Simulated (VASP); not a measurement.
VASP ran on this input.

### POSCAR
```
Na2S
1
    0.0000000000     3.2760444256     3.2760444256
    3.1450026486     0.0000000000     3.2760444256
    3.1450026486     3.2760444256     0.0000000000
Na S
2 1
Direct
  0.2500000000   0.2500000000   0.2500000000
  0.7500000000   0.7500000000   0.7500000000
  0.0000000000   0.0000000000   0.0000000000
```

KPOINTS:
```
Automatic mesh
0
Gamma
6 6 6
0 0 0
```

### INCAR
```
ALGO  =  Normal
EDIFF  =  1E-7
EDIFFG  =  -0.01
ENCUT  =  480
GGA  =  PE
IBRION  =  2
ISIF  =  2
ISMEAR  =  0
LASPH  =  .TRUE.
LCHARG  =  .FALSE.
LREAL  =  .FALSE.
LWAVE  =  .FALSE.
NELM  =  100
NSW  =  30
PREC  =  Accurate
SIGMA  =  0.05
SYSTEM  =  Na2S
```

POTCAR, in this order: Na_pv S (PBE.64 set). Program: vasp_std.

**Question.** Translate this PBE calculation to Quantum ESPRESSO's pw.x.

**Answer.** One equivalent input (not run):
```
&CONTROL
  calculation = 'relax'
  pseudo_dir = './pseudo'
  outdir = './out'
  tprnfor = .true.
  tstress = .true.
  nstep = 30
  forc_conv_thr = 0.00039
/
&SYSTEM
  ibrav = 0
  nat = 3
  ntyp = 2
  ecutwfc = 88
  occupations = 'smearing'
  smearing = 'gaussian'
  degauss = 0.003675
  input_dft = 'pbe'
/
&ELECTRONS
  conv_thr = 7.3e-09
  electron_maxstep = 100
/
&IONS
/
ATOMIC_SPECIES
  Na 22.990 Na.upf
  S 32.060 S.upf
CELL_PARAMETERS angstrom
     0.0000000    3.2760444    3.2760444
     3.1450026    0.0000000    3.2760444
     3.1450026    3.2760444    0.0000000
ATOMIC_POSITIONS crystal
  Na   0.2500000  0.2500000  0.2500000
  Na   0.7500000  0.7500000  0.7500000
  S    0.0000000  0.0000000  0.0000000
K_POINTS automatic
  6 6 6 0 0 0
```
What does not carry over: the potentials are each code's own (VASP's PAW set, PseudoDojo norm-conserving files in pw.x), so ENCUT and ecutwfc are chosen apart and not converted; conv_thr bounds pw.x's estimated SCF error, while EDIFF bounds the energy change between steps; forc_conv_thr acts on force components and is met together with etot_conv_thr.

The compound is Na2S in the antifluorite structure. This cell was strained or had an atom moved on purpose.
